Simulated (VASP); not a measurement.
OSZICAR of a VASP run on GaCuSe₂ (space group I-42d):

### OSZICAR
```
       N       E                     dE             d eps       ncg     rms          rms(c)
DAV:   1     0.584713666773E+03    0.58471E+03   -0.23097E+04  1150   0.158E+03
DAV:   2     0.619941971851E+02   -0.52272E+03   -0.50799E+03  1150   0.439E+02
DAV:   3    -0.263850493678E+02   -0.88379E+02   -0.85512E+02  1408   0.172E+02
DAV:   4    -0.322869671971E+02   -0.59019E+01   -0.58383E+01  1572   0.437E+01
DAV:   5    -0.324679889172E+02   -0.18102E+00   -0.18059E+00  1572   0.812E+00    0.124E+01
DAV:   6    -0.324860510716E+02   -0.18062E-01   -0.34132E+01  1524   0.877E+01    0.903E+00
DAV:   7    -0.306592915737E+02    0.18268E+01   -0.82508E+00  1468   0.653E+01    0.388E+00
DAV:   8    -0.308826931065E+02   -0.22340E+00   -0.36235E+00  1716   0.208E+01    0.312E+00
DAV:   9    -0.307639471540E+02    0.11875E+00   -0.10040E+00  1580   0.167E+01    0.466E-01
DAV:  10    -0.307670399964E+02   -0.30928E-02   -0.64336E-02  1620   0.372E+00    0.186E-01
DAV:  11    -0.307680640702E+02   -0.10241E-02   -0.12154E-02  1676   0.149E+00    0.139E-01
DAV:  12    -0.307677790297E+02    0.28504E-03   -0.17445E-03  1652   0.763E-01    0.320E-02
DAV:  13    -0.307677946003E+02   -0.15571E-04   -0.21435E-04  1564   0.873E-02    0.144E-02
DAV:  14    -0.307678028901E+02   -0.82898E-05   -0.59397E-05  1476   0.115E-01    0.120E-02
DAV:  15    -0.307678000190E+02    0.28711E-05   -0.21123E-05  1268   0.867E-02    0.322E-03
DAV:  16    -0.307678006429E+02   -0.62389E-06   -0.39498E-06  1092   0.138E-02
   1 F= -.30767801E+02 E0= -.30762459E+02  d E =-.106835E-01
```

Problem. Which electronic solver shows in the log?

Solution. It is blocked Davidson (ALGO = Normal, or the opening steps of other solvers). The INCAR had ALGO = Normal.

Problem. Did the electronic loop converge, and does that make the final energy converged in every respect?

Solution. The loop converged: it met EDIFF = 1E-6 at step 16, well within NELM = 100. That says nothing of convergence with the cutoff (300 eV), the k-mesh (4×4×4) or the smearing (Fermi–Dirac, 0.136 eV), which one run can't show (PBE GGA, plane waves, VASP's PBE PAW potentials (set 64)).

The structure is a scaled copy of a computed database's GaCuSe2 entry, under a pressure of about 6.9 GPa in this run; how it stands against other phases isn't given here. The cell was not relaxed at this level.
